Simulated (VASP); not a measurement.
The system is Fe3Cl.

```
Fe Cl
1.0
     0.00000    3.42700    3.42700
     3.42700    0.00000    3.42700
     3.42700    3.42700    0.00000
Fe Cl
3 1
Direct
  0.75000 0.75000 0.75000
  0.25000 0.25000 0.25000
  0.00000 0.00000 0.00000
  0.50000 0.50000 0.50000
```

The cell was built by a generator and needn't be a form met in nature.

```yaml
Program: VASP 6.6.1
Task: relaxation of cell and atoms
Functional: RPBE
Potentials_or_basis: VASP PAW PBE potentials, release 64 (Fe, Cl)
Cutoff: 600 eV
k_mesh: 7 × 7 × 7
Occupations: gaussian, width 0.05 eV
Spin: collinear spin, ferromagnetic start
Starting_moments: "[3.0, 3.0, 3.0, 0.0] μB"
```

At the start: pressure -13.5 GPa; volume 20.12 Å³/atom.

**Question.** How do energy, volume and symmetry change on relaxing?

**Answer.** Over 5 steps the energy falls by 351.6 meV/atom and the volume is 13.91 Å³/atom (-30.9 %); space group Fm-3m (No. 225, to 0.05 Å); moment 8.16 μB per cell.

The path:
```tsv
step	energy change (eV)	largest force (eV/Å)	pressure (GPa)	volume (Å³)
1	0.0000	0.0000	-13.47	80.50
2	-1.2485	0.0000	-6.60	62.35
3	-1.3982	0.0000	-1.96	56.94
4	-1.4040	0.0000	1.06	55.00
5	-1.4063	0.0000	0.06	55.66
```

Final structure:
```xyz
4
Lattice="0.0000 3.0304 3.0304 3.0304 0.0000 3.0304 3.0304 3.0304 0.0000" Properties=species:S:1:pos:R:3 pbc="T T T"
Fe    4.5456    4.5456    4.5456
Fe    1.5152    1.5152    1.5152
Fe    0.0000    0.0000    0.0000
Cl    3.0304    3.0304    3.0304
```

Caveat: the volume moved by over 15 % at a fixed basis, so the end points are rough; the PAW data sets were made with another functional, which shifts forces and pressure a little; only a ferromagnetic start was run, and an antiferromagnetic order may lie lower in energy.

Time and hardware: the RPBE cell relaxation behind this (4 atoms in its input) took 3.5 min of wall time on one MPI rank of Intel Xeon 6975P-C (Granite Rapids). The command was `mpirun -np 1 vasp_std > vasp.out`. The host was shared with other jobs, which can slow a run.
